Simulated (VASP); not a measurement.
The input files of a VASP run:

INCAR:
```
# general
SYSTEM  = CsF
PREC    = Accurate
ENCUT   = 520
LREAL   = .FALSE.
LASPH   = .TRUE.

# electronic loop
EDIFF   = 1E-7
NELM    = 100
ALGO    = Normal
LMAXMIX = 4

# smearing
ISMEAR  = 0
SIGMA   = 0.05

# functional
GGA     = PS

# ions
ISIF    = 2

# output
LWAVE   = .FALSE.
LCHARG  = .FALSE.
```

**KPOINTS**
```
Regular mesh
0
Gamma
  8 8 8
```

### POSCAR
```
CsF
4.2556870
  0.0000000000   0.7071067147   0.7071067147
  0.7071067147   0.0000000000   0.7071067147
  0.7071067147   0.7071067147   0.0000000000
Cs F
1 1
Cart
  0.0000000000   0.0000000000   0.0000000000
  0.7071067147   0.7071067147   0.7071067147
```

POTCAR, in this order: Cs_sv F (PBE.64 set). Program: vasp_std.

**Question.** Translate this PBEsol calculation to Quantum ESPRESSO's pw.x.

**Answer.** One equivalent input (not run):
```
&CONTROL
  calculation = 'scf'
  pseudo_dir = './pseudo'
  outdir = './out'
  tprnfor = .true.
  tstress = .true.
/
&SYSTEM
  ibrav = 0
  nat = 2
  ntyp = 2
  ecutwfc = 84
  occupations = 'smearing'
  smearing = 'gaussian'
  degauss = 0.003675
  input_dft = 'pbesol'
/
&ELECTRONS
  conv_thr = 7.3e-09
  electron_maxstep = 100
/
ATOMIC_SPECIES
  Cs 132.905 Cs.upf
  F 18.998 F.upf
CELL_PARAMETERS angstrom
     0.0000000    3.0092249    3.0092249
     3.0092249    0.0000000    3.0092249
     3.0092249    3.0092249    0.0000000
ATOMIC_POSITIONS crystal
  Cs   0.0000000  0.0000000  0.0000000
  F    0.5000000  0.5000000  0.5000000
K_POINTS automatic
  8 8 8 0 0 0
```
The two are equivalent in intent, not identical: the potentials are each code's own (VASP's PAW set, PseudoDojo norm-conserving files in pw.x), so ENCUT and ecutwfc are chosen apart and not converted; conv_thr bounds pw.x's estimated SCF error, while EDIFF bounds the energy change between steps.

The compound is CsF in the rock salt structure. This cell is one point of a volume scan, at 1.03 of the reference volume.
